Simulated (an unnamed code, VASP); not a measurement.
# TiTeSe: VASP beside the unnamed code, part 2 of 2

Aim: how closely do two programs agree when they are given the same cell, functional and k mesh? The cell is taken from a series of runs on this material, whose earlier steps may have relaxed, scaled, displaced or heated it; both programs get it as it stands.

VASP 6.6.1 and the unnamed code.

So far: Set-up; VASP: zone-centre phonons, PBEsol.

### 3. The unnamed code: zone-centre phonons, PBEsol

Level of this step: the unnamed code beside VASP: Kohn-Sham DFT, plane waves, PBEsol (unnamed code).

The unnamed code runs on its PAW soft_1 files.

The same cell, functional, mesh and smearing now go to the unnamed code, which takes its cutoff from its data sets.

input.yaml

```yaml
crystal:
  lattice:
    - [3.7128292367, 0.0, 0.0]
    - [-1.8564146183, 3.2154044389, 0.0]
    - [0.0, 0.0, 30.0]
  atoms:
    - { symbol: Ti, position: [0.0, 0.0, 0.3373021155] }
    - { symbol: Se, position: [0.3333333333, 0.6666666667, 0.3820354841] }
    - { symbol: Te, position: [0.6666666667, 0.3333333333, 0.277329067] }
  periodic: [true, true, false]
kpoints:
  mp_grid: { grid: [15, 15, 1] }
hamiltonian:
  xc: pbesol
  pseudopotentials: { kind: paw, paw: { folder: soft_1 }, xc_functional: pbe }
scf:
  occupations: { method: methfessel_paxton, width: 0.2 }
output:
  eigenvalues: true
phonons:
  method: dfpt
```

The run is started by

```sh
$ dft run input.yaml --threads 4 --pin off --max-ram 16384MiB --backend cpu --events-out ev --progress --plain --runs-dir out
```

Numbers of over 12 decimals in the logs are rounded to 6 here.

The log of the run:

```text
Engine: dft, aarch64-unknown-linux-gnu
Pseudopotentials: kind: paw
Pseudopotential: Ti, paw, valence charge 12, recommended cutoff 420 eV (normal), soft_1/Ti.paw
Pseudopotential: Se, paw, valence charge 16, recommended cutoff 420 eV (normal), soft_1/Se.paw
Pseudopotential: Te, paw, valence charge 16, recommended cutoff 420 eV (normal), soft_1/Te.paw
Functional definition: PBEsol
  exchange = pbesol_x
  correlation = pbesol_c
Crystal: 3 atoms, lattice volume = 358.147 Å³
Basis set: ecut = 420 eV, 7049 PW (Γ), exchange–correlation on 50×50×432 points (8 copies of the dense FFT grid, shifted against one another)
Bands: 27, of which v1, the nominal top of the filled ones, is band 22 counted from 1 (21 counted from 0)
Symmetry: 6 space group operations
k-points: 64 of 225 (irreducible under 2 space group operations, time reversal used)
Non-local potential: Ti, projectors of the file, l = 0: 3, l = 1: 2, l = 2: 3, l = 3: 1
Non-local potential: Se, projectors of the file, l = 0: 2, l = 1: 2, l = 2: 3, l = 3: 1
Non-local potential: Te, projectors of the file, l = 0: 2, l = 1: 2, l = 2: 2, l = 3: 1
PAW form: soft (Blöchl's): semilocal exchange-correlation on the pseudo side does not see the compensation charge
PAW frozen core: Ti, regenerated for the run's functional, and the local potential with it (the file was generated under x = pbe(κ = 0.804, μ = 0.219515), c = pbe(β = 0.066725))
PAW frozen core: Se, regenerated for the run's functional, and the local potential with it (the file was generated under x = pbe(κ = 0.804, μ = 0.219515), c = pbe(β = 0.066725))
PAW frozen core: Te, regenerated for the run's functional, and the local potential with it (the file was generated under x = pbe(κ = 0.804, μ = 0.219515), c = pbe(β = 0.066725))
PAW one-centre angular grid: Ti, 590 points (default); XC on 64 Gauss nodes
PAW one-centre angular grid: Se, 590 points (default); XC on 64 Gauss nodes
PAW one-centre angular grid: Te, 590 points (default); XC on 64 Gauss nodes
Initial density: superposition of atomic densities (neutral atoms: chi_scale 0, normalization atom)
Initial wavefunctions: pseudopotential atomic-orbital guess
Functional: x = pbesol(κ = 0.804, μ = 0.123457), c = pbesol(β = 0.046)
SCF iter   1: F=—  HF=-14802.821250 eV  |F-HF|=—  |Δ(HF+E_count)|=         —  Δρ=1.81e-2  dr2=1.73e0  ethr=3.10e-3  ⟨swp⟩=13.3  Hψ=11366  notcnv=0
preconditioner: auto → LDOS  [metal: Δε(μ)=0.017 eV  Ē_g=6.966 eV  σ=0.200 eV  W_gap=0.07  n_scr=18 (ndim 8)  ℏωp=7.8 eV  f_vac=0.757  D(μ)=1.02/eV (n_scr^D=6)  β→1.0]
SCF iter   2: F=—  HF=-14803.103976 eV  |F-HF|=—  |Δ(HF+E_count)|=   2.83e-1  S|Δr|=    0.00e0  Δρ=1.44e-2  dr2=3.97e0  ethr=3.10e-3  ⟨swp⟩=4.3  Hψ=4763  notcnv=0
SCF iter   3: F=—  HF=-14802.377849 eV  |F-HF|=—  |Δ(HF+E_count)|=   7.26e-1  S|Δr|=    0.00e0  Δρ=4.19e-3  dr2=2.66e-1  ethr=3.10e-3  ⟨swp⟩=4.2  Hψ=3993  notcnv=0
SCF iter   4: F=—  HF=-14802.374972 eV  |F-HF|=—  |Δ(HF+E_count)|=   2.88e-3  S|Δr|=    0.00e0  Δρ=2.62e-3  dr2=3.59e-2  ethr=6.05e-4  ⟨swp⟩=2.7  Hψ=3679  notcnv=0
SCF iter   5: F=—  HF=-14802.370239 eV  |F-HF|=—  |Δ(HF+E_count)|=   4.73e-3  S|Δr|=    0.00e0  Δρ=6.51e-4  dr2=1.42e-3  ethr=8.16e-5  ⟨swp⟩=2.7  Hψ=2520  notcnv=0
SCF iter   6: F=—  HF=-14802.370107 eV  |F-HF|=—  |Δ(HF+E_count)|=   1.32e-4  S|Δr|=    0.00e0  Δρ=2.32e-4  dr2=2.33e-4  ethr=3.22e-6  ⟨swp⟩=3.4  Hψ=3299  notcnv=0
SCF iter   7: F=—  HF=-14802.370120 eV  |F-HF|=—  |Δ(HF+E_count)|=   1.27e-5  S|Δr|=    0.00e0  Δρ=3.01e-5  dr2=3.55e-6  ethr=5.30e-7  ⟨swp⟩=2.4  Hψ=2938  notcnv=0
SCF iter   8: F=—  HF=-14802.370183 eV  |F-HF|=—  |Δ(HF+E_count)|=   6.30e-5  S|Δr|=    0.00e0  Δρ=7.78e-6  dr2=2.25e-7  ethr=8.06e-9  ⟨swp⟩=3.2  Hψ=3663  notcnv=0
SCF iter   9: F=—  HF=-14802.370184 eV  |F-HF|=—  |Δ(HF+E_count)|=   6.66e-7  S|Δr|=    0.00e0  Δρ=2.34e-6  dr2=1.43e-8  ethr=5.12e-10  ⟨swp⟩=3.4  Hψ=3459  notcnv=0
SCF iter  10: F=—  HF=-14802.370184 eV  |F-HF|=—  |Δ(HF+E_count)|=   1.77e-7  S|Δr|=    0.00e0  Δρ=5.13e-7  dr2=5.42e-10  ethr=3.24e-11  ⟨swp⟩=3.2  Hψ=3079  notcnv=0
SCF iter  11: F=—  HF=-14802.370184 eV  |F-HF|=—  |Δ(HF+E_count)|=   2.09e-8  S|Δr|=    0.00e0  Δρ=1.24e-7  dr2=8.85e-11  ethr=1.23e-12  ⟨swp⟩=3.3  Hψ=3772  notcnv=0
SCF iter  12: F=—  HF=-14802.370184 eV  |F-HF|=—  |Δ(HF+E_count)|=   2.17e-9  S|Δr|=    0.00e0  Δρ=3.33e-8  dr2=1.41e-11  ethr=1.00e-12  ⟨swp⟩=2.2  Hψ=2118  notcnv=0
SCF iter  13: F=-14802.370184 eV  HF=-14802.370184 eV  |F-HF|=8.37e-11  |Δ(HF+E_count)|=  1.80e-10  S|Δr|=    0.00e0  Δρ=1.31e-8  dr2=9.56e-13  ethr=1.00e-12  ⟨swp⟩=13.3  Hψ=11391  notcnv=0
SCF 1 converged in 13 iterations: F = -14802.370184 eV  dr2 = 9.56e-13
  greatest PAW one-centre occupation: 1.000 electrons in one spin orbital (limit 2), on the Se atom at site 1 (counted from 0), in its partial waves of l = 2
DFPT response loops at Γ: preconditioner auto → none (partly filled bands, converged f_vac=0.765); β = 0.50; Broyden in place of MSR1
SCF converged after 13 iterations
Stability not checked: this state was not tested for a lower state beside it, because cold or Methfessel-Paxton smearing, or corrected tetrahedra, fill the levels in a way that the test cannot read (fill_not_monotonic; see scf.lower_state_search)
Free energy (F): -14802.370184 eV
Harris-Foulkes:  -14802.370184 eV  (|F-HF|=8.37e-11)
Internal energy: -14802.372611 eV  (E = F + TS)
E sigma→0 (E₀):  -14802.370791 eV
Entropy (-TS):   0.002427 eV (0.809 meV/atom)
Fermi energy:    -4.982020 eV
--- Per-component energies (eV) ---
  E_band       = -1456.011523
  E_kinetic    = 562.101188
  E_local      = -91123.054828  (includes V_loc(G=0)·N_el)
  E_nonlocal   = -222.905493
  E_hartree    = 45211.373354
  E_xc         = -320.845985
  E_vxc        = -336.513852  (∫ρ·V_xc dr)
  E_paw        = -7696.798596  (= ΣΔE_a)
  E_vpaw       = -758.384846  (= ΣTr[D̂ρ^β])
  E_aug_tail   = -0.000348  (compensation charges beyond the density's cutoff)
  E_ewald      = 38786.235449
  E_core_change = 1.522648  (= ΣΔE_core)
  E_smearing   = 0.002427  (= −TS)
  E_closure    = -0.000000  (closes the sum)
  Σ components = -14802.370184   (vs F -14802.370184, Δ=0.00e0)
--- Band table (eV; the first three rows and the last of 64) ---
  k-point 0: bands = [... 18 lower, -7.5365, -6.5024, -4.7677, -4.7677, -4.2524, -4.2524, -4.1294, -1.6194, ... 1 higher]
  k-point 1: bands = [... 18 lower, -7.5278, -6.3733, -5.0967, -4.9612, -4.4681, -4.0895, -3.8799, -1.9378, ... 1 higher]
  k-point 2: bands = [... 18 lower, -7.5069, -6.1962, -5.8647, -5.2754, -4.5690, -3.8745, -3.7310, -2.4480, ... 1 higher]
  k-point 63: bands = [... 18 lower, -7.9839, -7.8006, -7.0759, -6.5870, -4.4608, -3.8986, -3.8368, -2.8092, ... 1 higher]
--- Phonons (Γ-DFPT): 6 representative perturbations + reference, on 64 of 225 k-points (Σ response iterations 32) ---
  k mesh reduced under 2 symmetry operations, with k and −k counted as one. Each operation leaves every solved perturbation unchanged. A smaller set is not used because it would not reduce the number of displacements times k-points to solve
  ASR residual: 2.166e-5 → 0.000e0 eV/Å²; symmetrization residual: 2.612e-5 eV/Å²
  ASR residual per site (eV/Å²): 1.47e-5 2.17e-5 1.78e-5
  Γ frequencies (cm⁻¹): 0.00 0.00 0.00 101.81 101.81 153.77 176.50 176.50 289.84
  non-analytic LO–TO correction: not included (Born effective charges unavailable; polar crystals: no LO–TO splitting at Γ)
```

Wall time 2.4 min (4 threads of Arm Neoverse V2, shared host); peak memory 2.4 GiB.

### 4. Differences

Known differences besides the potentials themselves: the unnamed code cuts the interaction across the vacuum, VASP repeats the sheet without a dipole correction; the data sets hold 44 valence electrons in the unnamed code (on its PAW soft_1 files) and 24 in VASP; the cutoff is 420 eV in the unnamed code and 500 eV in VASP; the unnamed code makes its cores anew for this functional, VASP keeps those of its PBE data sets. Total energies have different zeros and are not compared.

Compared:

```csv
quantity,unnamed code,VASP,difference
optical mode 1 to 2 (cm⁻¹),101.8,102.2,-0.42 %
optical mode 3 (cm⁻¹),153.8,153.8,-0.03 %
optical mode 4 to 5 (cm⁻¹),176.5,178.1,-0.92 %
optical mode 6 (cm⁻¹),289.8,290.1,-0.08 %
```

Modes are paired by rising frequency, not by their patterns, so a pair may set unlike modes beside each other; they are those without the splitting of longitudinal modes. Where the cell holds vacuum, a pressure given here is an average over it and none of the material.

### 5. Summary of results

| Quantity | Value |
| --- | --- |
| r.m.s. difference of the optical zone-centre modes, each program's sorted by frequency (zone-centre phonons, PBEsol) | 0.98 cm⁻¹ |
| difference in optical mode 4 to 5 (zone-centre phonons, PBEsol) | -0.9 % |

In words: The r.m.s. difference of the optical zone-centre modes, each program's sorted by frequency is 0.98 cm⁻¹ (zone-centre phonons, PBEsol). The data sets hold unlike numbers of valence electrons (44 in the unnamed code and 24 in VASP), so part of the differences may come from the potentials. Among the rows given in per cent, the largest difference of the zone-centre phonons, PBEsol pair is in optical mode 4 to 5, -0.9 %. Such differences can come from data sets, numerical settings and the points named under the comparisons, not from the functional's error against experiment.

[Lines on the potential files, build, host, timing and source positions are cut from VASP's logs without a mark.]

[Logs are printed without paths, hosts, clocks, repeated set-up lines and the standing remarks that a program may print on its own settings, such as how far it seeks lower states.]

[Hosts, paths, dates, database ids (printed as entryN), source tags and the programs' standing remarks are cut or masked in the printed files.]

[VASP runs that did not converge can be left out without a line of their own.]
